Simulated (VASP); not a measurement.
```xyz
4
Lattice="1.2286 -2.1279 0.0000 1.2286 2.1279 0.0000 0.0000 0.0000 6.9576" Properties=species:S:1:pos:R:3 pbc="T T T"
C      0.0000     0.0000     1.7394
C      0.0000     0.0000     5.2182
C      1.2286     0.7093     1.7394
C      1.2286    -0.7093     5.2182
```

All values below come from r2SCAN meta-GGA, VASP's PBE PAW potentials (set 64) (plane waves; VASP). Run with 520 eV cut-off, 18×18×6 Γ-centred mesh, Gaussian smearing of 0.010 eV, potentials C.

**Question.** The job: C (graphite), 4 atoms, r2SCAN, optics run with many empty bands, 520 eV, 18×18×6 Γ-centred mesh. Roughly how much core time does it take on a busy server core?

**Answer.** About 10 core-minutes (one run on a shared machine, a rough figure). It had 148 irreducible k-points, 36 bands, up to 998 plane waves and 31 electronic steps. The optical part gave no usable result (a dielectric constant of exactly 1 and zero plasma frequencies), so a working optics calculation may cost a different amount.

The compound is C in the graphite structure. It was relaxed first.
